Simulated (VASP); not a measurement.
# ScPd under strain

Aim: follow the pressure of ScPd through compression, expansion and shear. All runs use PBEsol. Left out of this account: 1 further run (self-consistent run: a reference on another mesh). The start is a cell from a database of measured crystal structures.

Main program and level: VASP 6.6.1; PBEsol; plane waves and PAW (Sc_sv, Pd).

Most raw output is cut from this account.

### 1. The structure

It takes space group Pm-3m (No. 221, cubic). Conventional cell: a = 3.283 Å, b = 3.283 Å, c = 3.283 Å, α = 90.00°, β = 90.00°, γ = 90.00°. Nearest to Sc lie 8 Pd at 2.84 Å. Nearest to Pd lie 8 Sc at 2.84 Å. Farther neighbours are not listed.

### 2. Bands, cell as listed

Levels along the symmetry lines show where the bands peak and cross; KPOINTS_OPT computes them in the converged potential. PBEsol restores the gradient expansion of exchange and is tuned for the cells of solids.

Input file INCAR:

```
SYSTEM = ScPd
PREC = Accurate
ENCUT = 400
EDIFF = 1E-06
NELM = 100
ISMEAR = -1
SIGMA = 0.05
LREAL = .FALSE.
ALGO = Normal
GGA = PS
NBANDS = 22
LASPH = .TRUE.
LORBIT = 11
LWAVE = .FALSE.
LCHARG = .FALSE.
KPAR = 2
```

Input file POSCAR:

```
ScPd
1.0
    3.2830000000      0.0000000000      0.0000000000
    0.0000000000      3.2830000000      0.0000000000
    0.0000000000      0.0000000000      3.2830000000
Sc Pd
1 1
Direct
    0.5000000000      0.5000000000      0.5000000000
    0.0000000000      0.0000000000      0.0000000000
```

Input file KPOINTS:

```
Automatic mesh
0
Gamma
12 12 12
0 0 0
```

Input file KPOINTS_OPT:

```
Line mode
16
Line-mode
Reciprocal
  0.00000000   0.00000000   0.00000000 GAMMA
  0.00000000   0.50000000   0.00000000 X

  0.00000000   0.50000000   0.00000000 X
  0.50000000   0.50000000   0.00000000 M

  0.50000000   0.50000000   0.00000000 M
  0.00000000   0.00000000   0.00000000 GAMMA

  0.00000000   0.00000000   0.00000000 GAMMA
  0.50000000   0.50000000   0.50000000 R

  0.50000000   0.50000000   0.50000000 R
  0.00000000   0.50000000   0.00000000 X

  0.50000000   0.50000000   0.00000000 M
  0.50000000   0.50000000   0.50000000 R
```

The projector-augmented-wave data sets are Sc_sv and Pd (PBE family, release 64).

Run with:

```
mpirun -np 2 vasp_std
```

Elapsed: 15 s, on 2 MPI ranks of AMD EPYC 9R45, shared host; peak memory 0.31 GiB.

This run has no spin polarisation. Its electron count is odd, so without a moment it is a metal by construction. Spin-orbit coupling is off here; it would split degenerate levels. The PAW data sets were made with PBE, which is usual practice but a small mismatch for other functionals.

Numbers from this step:

```
SCF cycles              : 13
electrons               : 21
bands                   : 22
irreducible k-points    : 84
symmetry operations     : 48
free energy (TOTEN)     : -14.35 eV
energy at zero smearing : -14.34 eV
Fermi energy            : 7.295 eV
pressure                : -1.702 GPa
metallic                : yes
```

Electronic bands along the path, in eV, zero at the Fermi level; # counts the bands kept:

```csv
point,#3,#4,#5,#6,#7,#8,#9,#10
Γ,-4.69,-2.85,-2.85,-2.85,1.17,1.17,3.28,3.28
0.47 of the way,-4.22,-2.98,-2.98,-2.73,0.69,1.10,2.20,2.20
X,-3.14,-3.14,-3.05,-2.57,-0.71,0.02,1.33,1.33
0.47 of the way,-3.37,-3.37,-3.12,-1.41,-0.90,0.86,1.50,2.19
M,-3.63,-3.63,-1.97,-0.56,0.62,0.62,1.65,3.12
0.53 of the way,-3.79,-3.21,-3.09,-2.85,0.84,1.14,1.34,2.04
Γ,-4.69,-2.85,-2.85,-2.85,1.17,1.17,3.28,3.28
0.47 of the way,-3.70,-3.39,-3.39,-3.16,1.09,1.09,2.07,2.13
R,-3.98,-1.93,-1.93,-1.14,-1.14,-1.14,3.67,3.67
0.53 of the way,-3.65,-3.51,-3.39,-1.04,-1.00,0.83,1.58,2.92
X,-3.14,-3.14,-3.05,-2.57,-0.71,0.02,1.33,1.33
jump to M,-3.63,-3.63,-1.97,-0.56,0.62,0.62,1.65,3.12
0.47 of the way,-3.80,-3.77,-1.95,-0.58,-0.39,-0.39,2.34,3.63
R,-3.98,-1.93,-1.93,-1.14,-1.14,-1.14,3.67,3.67
```

Of the projections kept (Sc, Pd), the largest for each band there; the rest of the weight can lie on other orbitals:

```csv
point,#3,#4,#5,#6,#7,#8,#9,#10
Γ,Pd 0.88,Pd 0.94,Pd 0.94,Pd 0.94,Sc 0.76,Sc 0.76,Sc 0.92,Sc 0.92
X,Pd 0.98,Pd 0.98,Sc 0.60,Pd 1.00,Pd 0.93,Sc 1.00,Sc 0.91,Sc 0.91
M,Pd 0.89,Pd 0.89,Pd 1.00,Pd 0.68,Pd 0.62,Pd 0.62,Sc 0.77,Sc 0.83
Γ,Pd 0.88,Pd 0.94,Pd 0.94,Pd 0.94,Sc 0.76,Sc 0.76,Sc 0.92,Sc 0.92
R,Pd 0.94,Pd 1.00,Pd 1.00,Sc 0.71,Sc 0.71,Sc 0.71,Sc 1.00,Sc 1.00
X,Pd 0.98,Pd 0.98,Sc 0.60,Pd 1.00,Pd 0.93,Sc 1.00,Sc 0.91,Sc 0.91
```

There is no gap at this level.

### 3. Bands, volume times 1.04

The cell is expanded evenly, with fractional positions held.

INCAR is that of step 2.

Input file POSCAR:

```
ScPd
1.0
    3.3262023227      0.0000000000      0.0000000000
    0.0000000000      3.3262023227      0.0000000000
    0.0000000000      0.0000000000      3.3262023227
Sc Pd
1 1
Direct
    0.5000000000      0.5000000000      0.5000000000
    0.0000000000      0.0000000000      0.0000000000
```

KPOINTS is that of step 2.

KPOINTS_OPT is that of step 2.

Run with:

```
mpirun -np 2 vasp_std
```

The job ended after 15 s (2 MPI ranks; peak memory 0.33 GiB; 29 s of CPU time).

Numbers from this step:

```
free energy (TOTEN)     : -14.32 eV
energy at zero smearing : -14.31 eV
Fermi energy            : 6.868 eV
pressure                : -5.935 GPa
```

Electronic bands along the path, in eV, zero at the Fermi level; # counts the bands kept:

```csv
point,#3,#4,#5,#6,#7,#8,#9,#10
Γ,-4.46,-2.74,-2.74,-2.74,1.13,1.13,3.13,3.13
0.47 of the way,-4.02,-2.86,-2.86,-2.62,0.69,1.05,2.12,2.12
X,-3.01,-3.01,-2.96,-2.47,-0.74,0.07,1.30,1.30
0.53 of the way,-3.27,-3.09,-3.02,-1.09,-0.92,1.03,1.42,2.28
M,-3.47,-3.47,-1.91,-0.55,0.59,0.59,1.58,2.97
0.53 of the way,-3.62,-3.07,-2.97,-2.74,0.81,1.10,1.31,1.97
Γ,-4.46,-2.74,-2.74,-2.74,1.13,1.13,3.13,3.13
0.47 of the way,-3.54,-3.25,-3.25,-3.04,1.05,1.05,1.98,2.05
R,-3.83,-1.87,-1.87,-1.05,-1.05,-1.05,3.51,3.51
0.53 of the way,-3.49,-3.34,-3.26,-1.00,-0.99,0.81,1.54,2.79
X,-3.01,-3.01,-2.96,-2.47,-0.74,0.07,1.30,1.30
jump to M,-3.47,-3.47,-1.91,-0.55,0.59,0.59,1.58,2.97
0.47 of the way,-3.64,-3.59,-1.89,-0.57,-0.35,-0.35,2.24,3.47
R,-3.83,-1.87,-1.87,-1.05,-1.05,-1.05,3.51,3.51
```

Of the projections kept (Sc, Pd), the largest for each band there; the rest of the weight can lie on other orbitals:

```csv
point,#3,#4,#5,#6,#7,#8,#9,#10
Γ,Pd 0.88,Pd 0.94,Pd 0.94,Pd 0.94,Sc 0.77,Sc 0.77,Sc 0.92,Sc 0.92
X,Pd 0.98,Pd 0.98,Sc 0.61,Pd 1.00,Pd 0.93,Sc 1.00,Sc 0.92,Sc 0.92
M,Pd 0.89,Pd 0.89,Pd 1.00,Pd 0.68,Pd 0.62,Pd 0.62,Sc 0.78,Sc 0.83
Γ,Pd 0.88,Pd 0.94,Pd 0.94,Pd 0.94,Sc 0.77,Sc 0.77,Sc 0.92,Sc 0.92
R,Pd 0.94,Pd 1.00,Pd 1.00,Sc 0.72,Sc 0.72,Sc 0.72,Sc 1.00,Sc 1.00
X,Pd 0.98,Pd 0.98,Sc 0.61,Pd 1.00,Pd 0.93,Sc 1.00,Sc 0.92,Sc 0.92
```

 The pressure is -5.94 GPa.

Between step 2 and this run (cell volume +4.0 %) the value for the pressure moves from -1.70 GPa to -5.94 GPa.

### 4. Bands, volume times 1.08

INCAR is that of step 3.

Input file POSCAR:

```
ScPd
1.0
    3.3683106198      0.0000000000      0.0000000000
    0.0000000000      3.3683106198      0.0000000000
    0.0000000000      0.0000000000      3.3683106198
Sc Pd
1 1
Direct
    0.5000000000      0.5000000000      0.5000000000
    0.0000000000      0.0000000000      0.0000000000
```

KPOINTS is that of step 3.

KPOINTS_OPT is that of step 3.

Run with:

```
mpirun -np 2 vasp_std
```

It took 15 s on 2 MPI ranks; peak memory 0.33 GiB; 29 s of CPU time.

This step gave:

```
free energy (TOTEN)     : -14.25 eV
energy at zero smearing : -14.25 eV
Fermi energy            : 6.473 eV
pressure                : -9.319 GPa
```

Electronic bands along the path, in eV, zero at the Fermi level; # counts the bands kept:

```csv
point,#3,#4,#5,#6,#7,#8,#9,#10
Γ,-4.25,-2.63,-2.63,-2.63,1.08,1.08,2.99,2.99
0.53 of the way,-3.74,-2.78,-2.78,-2.50,0.58,0.88,1.87,1.87
X,-2.90,-2.90,-2.89,-2.38,-0.76,0.11,1.27,1.27
0.47 of the way,-3.10,-3.09,-2.87,-1.35,-0.90,0.85,1.39,2.02
M,-3.32,-3.32,-1.85,-0.55,0.56,0.56,1.51,2.83
0.47 of the way,-3.24,-3.02,-2.79,-2.73,0.69,1.03,1.18,1.93
Γ,-4.25,-2.63,-2.63,-2.63,1.08,1.08,2.99,2.99
0.53 of the way,-3.31,-3.10,-3.10,-2.95,0.87,0.87,2.00,2.00
R,-3.68,-1.82,-1.82,-0.97,-0.97,-0.97,3.35,3.35
0.47 of the way,-3.32,-3.06,-3.06,-1.01,-0.79,0.60,1.80,2.72
X,-2.90,-2.90,-2.89,-2.38,-0.76,0.11,1.27,1.27
jump to M,-3.32,-3.32,-1.85,-0.55,0.56,0.56,1.51,2.83
0.53 of the way,-3.53,-3.21,-1.83,-0.57,-0.46,-0.46,2.32,3.32
R,-3.68,-1.82,-1.82,-0.97,-0.97,-0.97,3.35,3.35
```

Of the projections kept (Sc, Pd), the largest for each band there; the rest of the weight can lie on other orbitals:

```csv
point,#3,#4,#5,#6,#7,#8,#9,#10
Γ,Pd 0.88,Pd 0.95,Pd 0.95,Pd 0.95,Sc 0.77,Sc 0.77,Sc 0.93,Sc 0.93
X,Pd 0.98,Pd 0.98,Sc 0.61,Pd 1.00,Pd 0.94,Sc 1.00,Sc 0.92,Sc 0.92
M,Pd 0.89,Pd 0.89,Pd 1.00,Pd 0.68,Pd 0.62,Pd 0.62,Sc 0.78,Sc 0.83
Γ,Pd 0.88,Pd 0.95,Pd 0.95,Pd 0.95,Sc 0.77,Sc 0.77,Sc 0.93,Sc 0.93
R,Pd 0.95,Pd 1.00,Pd 1.00,Sc 0.74,Sc 0.74,Sc 0.74,Sc 1.00,Sc 1.00
X,Pd 0.98,Pd 0.98,Sc 0.61,Pd 1.00,Pd 0.94,Sc 1.00,Sc 0.92,Sc 0.92
```

 The pressure is -9.32 GPa.

For the pressure, step 2 gave -1.70 GPa; this run, with cell volume +8.0 %, gives -9.32 GPa.

### 5. Bands, sheared, principal strains -2.9, -0.0, +3.0 %

The cell is sheared at fixed volume, which lowers its symmetry.

INCAR is that of step 4.

Input file POSCAR:

```
ScPd
1.0
    3.2850290000     -0.0134390000      0.0273970000
   -0.0134390000      3.1963960000      0.0340030000
    0.0273970000      0.0340030000      3.3705180000
Sc Pd
1 1
Direct
    0.5000000000      0.5000000000      0.5000000000
    0.0000000000      0.0000000000      0.0000000000
```

KPOINTS is that of step 4.

Input file KPOINTS_OPT:

```
Line mode
16
Line-mode
Reciprocal
  0.00000000   0.50000000   0.00000000 X
  0.00000000   0.00000000   0.00000000 GAMMA

  0.00000000   0.00000000   0.00000000 GAMMA
 -0.50000000   0.00000000   0.00000000 Y

 -0.50000000   0.50000000   0.00000000 L
  0.00000000   0.00000000   0.00000000 GAMMA

  0.00000000   0.00000000   0.00000000 GAMMA
  0.50000000   0.00000000   0.50000000 Z

  0.50000000   0.50000000   0.50000000 N
  0.00000000   0.00000000   0.00000000 GAMMA

  0.00000000   0.00000000   0.00000000 GAMMA
  0.00000000   0.00000000   0.50000000 M

  0.00000000   0.50000000   0.50000000 R
  0.00000000   0.00000000   0.00000000 GAMMA
```

Run with:

```
mpirun -np 2 vasp_std
```

Run time: 91 s. Hardware: 2 MPI ranks; peak memory 1.4 GiB.

The path and its labels are those of the sheared lattice, so a letter need not mean the same point as in the unstrained cell.

Numbers from this step:

| Quantity | Value |
| --- | --- |
| irreducible k-points | 868 |
| symmetry operations | 2 |
| free energy (TOTEN) | -14.34 eV |
| energy at zero smearing | -14.33 eV |
| Fermi energy | 7.318 eV |
| pressure | -1.787 GPa |

The electronic bands at the labelled points (eV, zero at the Fermi level; # counts the bands kept):

```csv
point,#3,#4,#5,#6,#7,#8,#9,#10
X,-3.30,-3.20,-2.93,-2.66,-0.43,0.09,1.06,1.26
0.53 of the way,-4.20,-3.08,-2.97,-2.84,0.78,1.14,2.00,2.15
Γ,-4.71,-3.01,-2.88,-2.75,0.99,1.29,3.22,3.24
0.53 of the way,-4.12,-3.15,-2.94,-2.72,0.50,0.98,1.83,2.16
Y,-3.26,-3.07,-3.06,-2.60,-0.75,-0.01,1.11,1.53
jump to L,-3.83,-3.79,-1.93,-0.39,0.71,0.84,1.87,3.01
0.47 of the way,-3.54,-3.45,-3.06,-2.97,0.89,1.17,1.33,1.94
Γ,-4.71,-3.01,-2.88,-2.75,0.99,1.29,3.22,3.24
0.47 of the way,-3.85,-3.21,-3.15,-2.79,0.68,1.11,1.25,2.20
Z,-3.54,-3.48,-2.09,-0.77,0.32,0.54,1.37,3.07
jump to N,-3.94,-2.05,-1.89,-1.28,-1.16,-1.03,3.56,3.75
0.47 of the way,-3.63,-3.45,-3.40,-3.19,0.84,1.01,2.13,2.14
Γ,-4.71,-3.01,-2.88,-2.75,0.99,1.29,3.22,3.24
0.47 of the way,-4.31,-3.07,-2.96,-2.66,0.54,1.01,2.20,2.36
M,-3.20,-3.15,-3.05,-2.53,-1.04,-0.09,1.35,1.57
jump to R,-3.71,-3.63,-2.04,-0.53,0.46,0.76,1.63,2.99
0.47 of the way,-3.57,-3.37,-3.05,-2.97,0.73,1.12,1.28,2.08
Γ,-4.71,-3.01,-2.88,-2.75,0.99,1.29,3.22,3.24
```

Of the projections kept (Sc, Pd), the largest for each band there; the rest of the weight can lie on other orbitals:

```csv
point,#3,#4,#5,#6,#7,#8,#9,#10
X,Pd 0.98,Pd 0.98,Sc 0.59,Pd 1.00,Pd 0.92,Sc 1.00,Sc 0.90,Sc 0.92
Γ,Pd 0.88,Pd 0.93,Pd 0.94,Pd 0.95,Sc 0.78,Sc 0.75,Sc 0.93,Sc 0.93
Y,Pd 0.98,Sc 0.60,Pd 0.99,Pd 1.00,Pd 0.93,Sc 1.00,Sc 0.90,Sc 0.93
L,Pd 0.88,Pd 0.88,Pd 1.00,Pd 0.67,Pd 0.63,Pd 0.62,Sc 0.77,Sc 0.81
Γ,Pd 0.88,Pd 0.93,Pd 0.94,Pd 0.95,Sc 0.78,Sc 0.75,Sc 0.93,Sc 0.93
Z,Pd 0.89,Pd 0.90,Pd 1.00,Pd 0.68,Pd 0.62,Pd 0.62,Sc 0.78,Sc 0.84
```

 The pressure is -1.79 GPa, and the symmetry operations fall from 48 to 2.

### 6. Bands, volume times 0.96

The cell is compressed evenly, with fractional positions held.

INCAR is that of step 5.

Input file POSCAR:

```
ScPd
1.0
    3.2386296960      0.0000000000      0.0000000000
    0.0000000000      3.2386296960      0.0000000000
    0.0000000000      0.0000000000      3.2386296960
Sc Pd
1 1
Direct
    0.5000000000      0.5000000000      0.5000000000
    0.0000000000      0.0000000000      0.0000000000
```

KPOINTS is that of step 5.

Input file KPOINTS_OPT:

```
Line mode
16
Line-mode
Reciprocal
  0.00000000   0.00000000   0.00000000 GAMMA
  0.00000000   0.50000000   0.00000000 X

  0.00000000   0.50000000   0.00000000 X
  0.50000000   0.50000000   0.00000000 M

  0.50000000   0.50000000   0.00000000 M
  0.00000000   0.00000000   0.00000000 GAMMA

  0.00000000   0.00000000   0.00000000 GAMMA
  0.50000000   0.50000000   0.50000000 R

  0.50000000   0.50000000   0.50000000 R
  0.00000000   0.50000000   0.00000000 X

  0.50000000   0.50000000   0.00000000 M
  0.50000000   0.50000000   0.50000000 R
```

Run with:

```
mpirun -np 2 vasp_std
```

Elapsed: 14 s, on 2 MPI ranks; peak memory 0.32 GiB.

This step gave:

| Item | Value |
| --- | --- |
| SCF cycles | 12 |
| irreducible k-points | 84 |
| symmetry operations | 48 |
| Fermi energy | 7.757 eV |
| pressure | 3.525 GPa |

The electronic bands at the labelled points (eV, zero at the Fermi level; # counts the bands kept):

```csv
point,#3,#4,#5,#6,#7,#8,#9,#10
Γ,-4.95,-2.98,-2.98,-2.98,1.21,1.21,3.44,3.44
0.53 of the way,-4.30,-3.15,-3.15,-2.82,0.56,1.04,2.08,2.08
X,-3.27,-3.27,-3.13,-2.67,-0.68,-0.04,1.36,1.36
0.53 of the way,-3.58,-3.39,-3.28,-1.13,-0.92,1.06,1.54,2.48
M,-3.82,-3.82,-2.04,-0.56,0.66,0.66,1.72,3.28
0.53 of the way,-3.99,-3.36,-3.22,-2.97,0.87,1.19,1.37,2.11
Γ,-4.95,-2.98,-2.98,-2.98,1.21,1.21,3.44,3.44
0.53 of the way,-3.76,-3.57,-3.57,-3.30,0.98,0.98,2.24,2.24
R,-4.14,-1.99,-1.99,-1.23,-1.23,-1.23,3.85,3.85
0.47 of the way,-3.81,-3.53,-3.42,-1.05,-0.92,0.64,2.00,3.13
X,-3.27,-3.27,-3.13,-2.67,-0.68,-0.04,1.36,1.36
jump to M,-3.82,-3.82,-2.04,-0.56,0.66,0.66,1.72,3.28
0.53 of the way,-4.01,-3.71,-2.01,-0.62,-0.60,-0.60,2.65,3.82
R,-4.14,-1.99,-1.99,-1.23,-1.23,-1.23,3.85,3.85
```

Of the projections kept (Sc, Pd), the largest for each band there; the rest of the weight can lie on other orbitals:

```csv
point,#3,#4,#5,#6,#7,#8,#9,#10
Γ,Pd 0.87,Pd 0.94,Pd 0.94,Pd 0.94,Sc 0.76,Sc 0.76,Sc 0.92,Sc 0.92
X,Pd 0.98,Pd 0.98,Sc 0.59,Pd 1.00,Pd 0.92,Sc 1.00,Sc 0.91,Sc 0.91
M,Pd 0.88,Pd 0.88,Pd 1.00,Pd 0.67,Pd 0.62,Pd 0.62,Sc 0.77,Sc 0.82
Γ,Pd 0.87,Pd 0.94,Pd 0.94,Pd 0.94,Sc 0.76,Sc 0.76,Sc 0.92,Sc 0.92
R,Pd 0.93,Pd 1.00,Pd 1.00,Sc 0.70,Sc 0.70,Sc 0.70,Sc 1.00,Sc 1.00
X,Pd 0.98,Pd 0.98,Sc 0.59,Pd 1.00,Pd 0.92,Sc 1.00,Sc 0.91,Sc 0.91
```

 The pressure is 3.52 GPa.

Between step 2 and this run (cell volume -4.0 %) the value for the pressure moves from -1.70 GPa to 3.52 GPa.

### 7. Bands, volume times 0.92

The cell is scaled evenly once more. A prediction first. A parabola through the 4 pressures of evenly scaled cells so far, P = -1.70 -117.8 t +245 t² GPa with t = ln(V/V₁) and V₁ the volume at scale 1, gives 9.83 GPa at t = -0.0834.

INCAR is that of step 6.

Input file POSCAR:

```
ScPd
1.0
    3.1930091165      0.0000000000      0.0000000000
    0.0000000000      3.1930091165      0.0000000000
    0.0000000000      0.0000000000      3.1930091165
Sc Pd
1 1
Direct
    0.5000000000      0.5000000000      0.5000000000
    0.0000000000      0.0000000000      0.0000000000
```

KPOINTS is that of step 6.

KPOINTS_OPT is that of step 6.

Run with:

```
mpirun -np 2 vasp_std
```

Elapsed: 14 s, on 2 MPI ranks; peak memory 0.31 GiB.

Numbers from this step:

```
free energy (TOTEN)     : -14.28 eV
energy at zero smearing : -14.27 eV
Fermi energy            : 8.260 eV
pressure                : 10.03 GPa
```

(Part 1 of 2 ends here.)

[Lines on the potential files, build, host, timing and source positions are cut from VASP's logs without a mark.]

[Logs are printed without paths, hosts, clocks, repeated set-up lines and the standing remarks that a program may print on its own settings, such as how far it seeks lower states.]

[Hosts, paths, dates, database ids (printed as entryN), source tags and the programs' standing remarks are cut or masked in the printed files.]

[A measured line is paired with the nearest computed mode of its activity, which favours agreement.]

[In band tables of VASP the shares of atoms and orbitals are scaled to a sum of 1 inside the atoms' spheres.]
